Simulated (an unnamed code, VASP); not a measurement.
## Two plane-wave programs on CaCrSiH

```
CELL_PARAMETERS angstrom
3.98161 0.00000 0.00000
-1.99080 3.44817 0.00000
0.00000 0.00000 4.63533
ATOMIC_POSITIONS crystal
H 0.66670 0.33330 0.92500
Si 0.33330 0.66670 0.43370
Cr 0.66670 0.33330 0.55680
Ca 0.00000 0.00000 0.00000
```

Alike in both runs: task single point; functional PBE; k mesh 7 × 7 × 6; no spin polarisation.

|  | VASP | unnamed code |
| --- | --- | --- |
| version | VASP 6.6.1 | unnamed code |
| potentials or method | VASP PAW PBE potentials, release 64 (H, Si, Cr_pv, Ca_sv) | PAW plane waves |
| plane-wave cutoff (eV) | 520 | 420 |
| occupations | methfessel-paxton of order 1, width 0.0188 eV | cold, width 0.0188 eV |
| valence electrons in the cell | 27 | 29 |

|  | VASP | unnamed code | unnamed code less VASP |
| --- | --- | --- | --- |
| pressure (GPa) | 0.1 | 0.0 | -0.09 |
| largest component of the traceless stress (GPa) | 1.10 | 1.10 | -0.005 |
| rms of the force components (eV/Å) | 0.278 | 0.275 | -0.0033 |

Atom by atom the forces differ by 0.005 eV/Å (rms over components). The two sets of potentials don't hold the same shells in valence. The unnamed code warned: «structure_snapped_to_symmetry».

Spin polarisation is off, so any magnetic state and its effect on volume and gap are missing.
